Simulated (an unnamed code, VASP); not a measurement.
# Ni (100): VASP beside the unnamed code

Wanted: the spread between two codes on one cell, functional and k mesh. The cell is taken from a series of runs on this material, whose earlier steps may have relaxed, scaled, displaced or heated it; both programs get it as it stands.

Method: plane waves, with VASP 6.6.1 beside it; PBE, in the unnamed code.

## (1) The starting structure

The cell holds 7 atoms: 7 Ni. Its edges and angles: a = 2.489 Å, b = 2.489 Å, c = 28.560 Å, α = 90.0°, β = 90.0°, γ = 90.0°. Vacuum lies along c.

## (2) the unnamed code: relaxation of the atoms, PBE

The unnamed code runs on its default PAW (the set named soft_2) files.

A relaxation sums small force errors into a geometry.

The input, input.yaml:

```yaml
crystal:
  lattice:
    - [2.4890158698, 0.0, 0.0]
    - [0.0, 2.4890158698, 0.0]
    - [0.0, 0.0, 28.56]
  atoms:
    - { symbol: Ni, position: [0.0, 0.0, 0.3151260504], spin: 0.7 }
    - { symbol: Ni, position: [0.5, 0.5, 0.3767507003], spin: 0.7 }
    - { symbol: Ni, position: [0.0, 0.0, 0.4383753501], spin: 0.7 }
    - { symbol: Ni, position: [0.5, 0.5, 0.5], spin: 0.7 }
    - { symbol: Ni, position: [0.0, 0.0, 0.5616246499], spin: 0.7 }
    - { symbol: Ni, position: [0.5, 0.5, 0.6232492997], spin: 0.7 }
    - { symbol: Ni, position: [0.0, 0.0, 0.6848739496], spin: 0.7 }
magnetization:
  spin_polarized: true
kpoints:
  mp_grid: { grid: [16, 16, 1] }
hamiltonian:
  xc: pbe
scf:
  occupations: { method: fermi_dirac, width: 0.1 }
  convergence: { dr2_threshold: 1.0e-09 }
efield:
  axis: 3
  dipole_correction: true
  ramp_position: 0.97
  ramp_width: 0.06
relax:
  f_tol: 0.01
  max_steps: 40
output:
  write_potential: true
  write_density: true
  volumetric_format: npy
```

The run is started by

```
$ dft run input.yaml --threads 4 --pin off --max-ram 6144MiB --backend cpu --events-out ev --progress --plain --runs-dir out
```

Numbers of over 12 decimals in the logs are rounded to 6 here.

The log of the run:

```text
Engine: dft, x86_64-unknown-linux-gnu
Pseudopotentials: kind: paw
Pseudopotential: Ni, paw, valence charge 18, recommended cutoff 420 eV (normal), Ni.paw
Functional definition: PBE
  parameter kappa = 0.804
  parameter beta = 0.066725
  exchange = pbe_x(kappa = kappa, mu = beta*pi^2/3)
  correlation = pbe_c(beta = beta)
Crystal: 7 atoms, lattice volume = 176.935 Å³
Basis set: ecut = 420 eV, 3439 PW (Γ), exchange–correlation on 36×36×384 points (8 copies of the dense FFT grid, shifted against one another)
Bands: 79, of which v1, the nominal top of the filled ones, is band 63 counted from 1 (62 counted from 0)
Symmetry: 8 space group operations
k-points: 45 of 256
Non-local potential: Ni, projectors of the file, l = 0: 3, l = 1: 2, l = 2: 3, l = 3: 1
PAW form: soft (Blöchl's): semilocal exchange-correlation on the pseudo side does not see the compensation charge
PAW one-centre angular grid: Ni, 590 points (default); XC on 64 Gauss nodes
Initial density: superposition of atomic densities (neutral atoms: chi_scale 0, normalization atom)
Starting moments: Σ|m| = 4.9 μB on 7 of 7 sites
Initial wavefunctions: pseudopotential atomic-orbital guess
Functional: x = pbe(κ = 0.804, μ = 0.219515), c = pbe(β = 0.066725)
SCF iter   1: F=—  HF=-40870.008618 eV  |F-HF|=—  |Δ(HF+E_count)|=         —  Δρ=3.29e-2 (↑1.42e-2 ↓3.29e-2)  dr2=6.73e0  dr2_m=4.26e-1  M=5.180 μB ∫|m|=5.419 μB  β_m=1.00  ethr=3.10e-3  p=0.000 e·Å  D=5.76e-13 V/Å  ΔV_dip=-0.00 eV  dr2_dipole=7.06e-8  V_vac-E_F(+/−)=7.27/7.27 eV  ⟨swp⟩=9.7  Hψ=33917  notcnv=0  defer=164
Mixer restart at iter 1: flushing history
efield: sawtooth ramp at fractional position 0.9700 (set: `efield.ramp_position`, or a place that a band, a saddle search or an elastic batch's reference lends), width 0.0600; the density the first Hamiltonian is built on has a dipole p = 0.000 e·Å; the dipole correction subtracts the counter field D = 5.76e-13 V/Å, which shifts the + side's vacuum level by -0.00 eV against the − side's; the planar-averaged density in the ramp window peaks in size at 1.1e-5 e/Å³
preconditioner: auto → LDOS  [metal: Δε(μ)=0.003 eV  Ē_g=7.511 eV  σ=0.100 eV  W_gap=0.01  n_scr=42 (ndim 8)  ℏωp=23.4 eV  f_vac=0.522  D(μ)=13.79/eV (n_scr^D=178)]
spin=Collinear: LDOS preconditioning applied to the charge; magnetization (m = ρ↑ − ρ↓) channel mixes plain (no charge-response kernel on spin).
SCF iter   2: F=—  HF=-40870.682270 eV  |F-HF|=—  |Δ(HF+E_count)|=   6.74e-1  Δρ=1.42e-2 (↑1.42e-2 ↓1.08e-2)  dr2=9.91e-1  dr2_m=1.02e-2  M=5.092 μB ∫|m|=5.558 μB  β_m=0.31  ethr=3.10e-3  p=-0.000 e·Å  D=-4.00e-6 V/Å  ΔV_dip=0.00 eV  dr2_dipole=2.16e-8  V_vac-E_F(+/−)=6.28/6.28 eV  ⟨swp⟩=2.4  Hψ=11880  notcnv=0  defer=341
density mixer auto → msr1: a metal under ldos (density of states about μ 3.96 of a free-electron gas's, 42 screened modes)
SCF iter   3: F=—  HF=-40873.153396 eV  |F-HF|=—  |Δ(HF+E_count)|=    2.47e0  Δρ=7.30e-3 (↑7.30e-3 ↓6.00e-3)  dr2=2.40e-1  dr2_m=6.12e-3  M=5.068 μB ∫|m|=5.567 μB  β_m=0.49  ethr=7.87e-4  p=0.000 e·Å  D=5.69e-7 V/Å  ΔV_dip=-0.00 eV  dr2_dipole=7.93e-10  V_vac-E_F(+/−)=5.83/5.83 eV  ⟨swp⟩=2.6  Hψ=11255  notcnv=0  defer=351
SCF iter   4: F=—  HF=-40875.846876 eV  |F-HF|=—  |Δ(HF+E_count)|=         —  Δρ=6.79e-3 (↑4.45e-3 ↓6.79e-3)  dr2=1.38e-1  dr2_m=5.94e-3  M=4.901 μB ∫|m|=5.496 μB  β_m=0.49  ethr=1.90e-4  p=0.000 e·Å  D=9.79e-7 V/Å  ΔV_dip=-0.00 eV  dr2_dipole=8.03e-11  V_vac-E_F(+/−)=5.25/5.25 eV  ⟨swp⟩=3.1  Hψ=14411  notcnv=0  defer=376
SCF iter   5: F=—  HF=-40876.327488 eV  |F-HF|=—  |Δ(HF+E_count)|=   4.81e-1  Δρ=5.36e-3 (↑2.16e-3 ↓5.36e-3)  dr2=6.15e-2  dr2_m=7.59e-3  M=4.765 μB ∫|m|=5.373 μB  β_m=0.75  ethr=1.10e-4  p=0.000 e·Å  D=1.92e-6 V/Å  ΔV_dip=-0.00 eV  dr2_dipole=2.63e-11  V_vac-E_F(+/−)=5.12/5.12 eV  ⟨swp⟩=2.3  Hψ=11445  notcnv=0  defer=375
SCF iter   6: F=—  HF=-40876.494012 eV  |F-HF|=—  |Δ(HF+E_count)|=   1.67e-1  Δρ=3.79e-3 (↑2.76e-3 ↓3.79e-3)  dr2=4.17e-2  dr2_m=1.37e-3  M=4.636 μB ∫|m|=5.255 μB  β_m=0.68  ethr=4.88e-5  p=0.000 e·Å  D=4.20e-7 V/Å  ΔV_dip=-0.00 eV  dr2_dipole=3.06e-9  V_vac-E_F(+/−)=4.97/4.97 eV  ⟨swp⟩=2.8  Hψ=14602  notcnv=0  defer=400
SCF iter   7: F=—  HF=-40876.486888 eV  |F-HF|=—  |Δ(HF+E_count)|=   7.12e-3  Δρ=2.19e-3 (↑1.71e-3 ↓2.19e-3)  dr2=1.92e-2  dr2_m=3.43e-4  M=4.613 μB ∫|m|=5.232 μB  β_m=0.57  ethr=3.31e-5  p=0.000 e·Å  D=1.33e-6 V/Å  ΔV_dip=-0.00 eV  dr2_dipole=1.53e-9  V_vac-E_F(+/−)=4.95/4.95 eV  ⟨swp⟩=2.1  Hψ=13854  notcnv=0  defer=405
SCF iter   8: F=—  HF=-40876.482306 eV  |F-HF|=—  |Δ(HF+E_count)|=   4.58e-3  Δρ=6.51e-4 (↑5.55e-4 ↓6.51e-4)  dr2=1.91e-3  dr2_m=3.87e-5  M=4.623 μB ∫|m|=5.245 μB  β_m=0.61  ethr=1.52e-5  p=0.000 e·Å  D=6.58e-7 V/Å  ΔV_dip=-0.00 eV  dr2_dipole=3.92e-11  V_vac-E_F(+/−)=4.93/4.93 eV  ⟨swp⟩=2.0  Hψ=9800  notcnv=0  defer=405
[...]
SCF iter  14: F=-40876.502824 eV  HF=-40876.502824 eV  |F-HF|=2.18e-11  |Δ(HF+E_count)|=  1.60e-10  Δρ=2.55e-7 (↑4.53e-8 ↓2.55e-7)  dr2=4.02e-10  dr2_m=2.04e-11  M=4.614 μB ∫|m|=5.237 μB  ethr=1.00e-12  p=-0.000 e·Å  D=-3.71e-10 V/Å  ΔV_dip=0.00 eV  dr2_dipole=1.19e-14  V_vac-E_F(+/−)=4.91/4.91 eV  ⟨swp⟩=6.1  Hψ=36897  notcnv=0
SCF 4 converged in 14 iterations: F = -40876.502824 eV  dr2 = 4.02e-10
relax step   4: F+E_penalty+E_count = -40876.50282420 eV  Δ(F+E_penalty+E_count) = -3.483e-5 eV  max|allowed force component| = 7.953e-5 eV/Å  Δτ_max = 0.0021 Å  (14 SCF iters, accepted)
NSCF: frozen V_eff on 45 k-points
the band table was solved once a step of the walk had ended and its energy, with any forces and stress, was formed, with the checks that follow a solve (35061 applications of the Hamiltonian). They found nothing against the state; the energy, forces and stress were not computed again (output.eigenvalues in the input reference)
WARN: The output density's exchange-correlation potential varies sharply where the density is thin. Do not read a vacuum level from v_tot or v_xc, or from such a field of the output density. On a cell that repeats whose density bears no net charge and no dipole along the vacuum's axis use v_es (v_loc + v_h of the components); under efield.dipole_correction with no amplitude use v_es + v_field, which holds any externa [...]
SCF converged after 14 iterations
Magnetization: 4.6137 μB (65.3069 up, 60.6931 down)
Absolute magnetization: 5.2423 μB (∫|ρ↑−ρ↓|, with the PAW one-centre terms)
Spin contamination: 0.0607 ħ² per cell (⟨S²⟩ above its minimum at these occupations)
Per-site moments (μB) at R_I (Å): [(0.761528, 1.008664), (0.684995, 1.008664), (0.669843, 1.026719), (0.651008, 1.026719), (0.669843, 1.026719), (0.684995, 1.008664), (0.761528, 1.008664)]
Free energy (F): -40876.502824 eV
Harris-Foulkes:  -40876.502824 eV  (|F-HF|=2.18e-11)
Internal energy: -40876.112385 eV  (E = F + TS)
E sigma→0 (E₀):  -40876.307605 eV
Entropy (-TS):   -0.390439 eV (-55.777 meV/atom)
Fermi energy:    5.083284 eV
Dipole field:    D = -0.000000 V/Å  (p = -0.000000 e·Å, saw-weighted, corrected)
Work function:   Φ+ = 4.9061 eV   Φ− = 4.9061 eV
Levels:          The Fermi level and band energies are counted from a zero that moves with the ramp; work functions are not
--- Per-component energies (eV) ---
  E_band       = -3625.976303
  E_kinetic    = 1972.555601
  E_local      = -387381.862410  (includes V_loc(G=0)·N_el)
  E_nonlocal   = 4457.084558
  E_hartree    = 190887.080130
  E_xc         = -589.981051
  E_vxc        = -760.448388  (∫ρ·V_xc dr)
  E_paw        = -11414.099965  (= ΣΔE_a)
  E_vpaw       = -3687.461993  (= ΣTr[D̂ρ^β])
  E_aug_tail   = 0.003793  (compensation charges beyond the density's cutoff)
  E_efield     = 0.000000  (sawtooth field / dipole correction)
  E_vefield    = 0.000000  (∫n·V_field dr)
  E_ewald      = 161193.106960
  E_smearing   = -0.390439  (= −TS)
  E_closure    = -0.000000  (closes the sum)
  Σ components = -40876.502824   (vs F -40876.502824, Δ=0.00e0)
--- Forces (eV/Å), atoms counted from 1 ---
  atom   1  Ni    -0.00000000     0.00000000     0.00004101
  atom   2  Ni     0.00000000     0.00000000     0.00004587
  atom   3  Ni     0.00000000     0.00000000     0.00007865
  atom   4  Ni     0.00000000     0.00000000    -0.00000080
  atom   5  Ni    -0.00000000     0.00000000    -0.00007953
  atom   6  Ni    -0.00000000     0.00000000    -0.00004540
  atom   7  Ni     0.00000000     0.00000000    -0.00003978
  max |Σ_I F_I| component: 2.31e-8 eV/Å
--- Band table (eV; the first three rows and the last of 90) ---
  k-point 0 ↑: bands = [... 59 lower, 4.0940, 4.2276, 4.3872, 4.4007, 4.4007, 4.4754, 4.5220, 4.5740, ... 12 higher]
  k-point 1 ↑: bands = [... 59 lower, 4.0386, 4.2755, 4.2783, 4.2986, 4.3604, 4.4452, 4.4459, 4.5148, ... 12 higher]
  k-point 2 ↑: bands = [... 59 lower, 4.0080, 4.0124, 4.2305, 4.2689, 4.3854, 4.4413, 4.4493, 4.5417, ... 12 higher]
  k-point 44 ↓: bands = [... 59 lower, 5.5062, 5.5068, 5.7283, 5.7283, 7.9641, 7.9641, 9.2218, 9.2218, ... 12 higher]
--- Relaxed structure (4 steps of the walk, 4 accepted, 0 SCFs on fresh bases) ---
  F+E_penalty+E_count = -40876.50282420 eV   max|allowed force component| = 7.953e-5 eV/Å
  atoms:
    - { symbol: Ni, position: [0, 0.0, 0.316800] }
    - { symbol: Ni, position: [0.5, 0.5, 0.376238] }
    - { symbol: Ni, position: [0, 0.0, 0.438332] }
    - { symbol: Ni, position: [0.5, 0.5, 0.500000] }
    - { symbol: Ni, position: [0, 0.0, 0.561668] }
    - { symbol: Ni, position: [0.5, 0.5, 0.623762] }
    - { symbol: Ni, position: [0, 0.0, 0.683200] }
```

Run time: 2.4 min. Hardware: 4 threads of Intel Xeon Platinum 8488C (Sapphire Rapids), shared host; peak memory 1.2 GiB.

(Continued in part 2 of 2.)

[Lines on the potential files, build, host, timing and source positions are cut from VASP's logs without a mark.]

[Logs are printed without paths, hosts, clocks, repeated set-up lines and the standing remarks that a program may print on its own settings, such as how far it seeks lower states.]

[Hosts, paths, dates, database ids (printed as entryN), source tags and the programs' standing remarks are cut or masked in the printed files.]

[VASP runs that did not converge can be left out without a line of their own.]
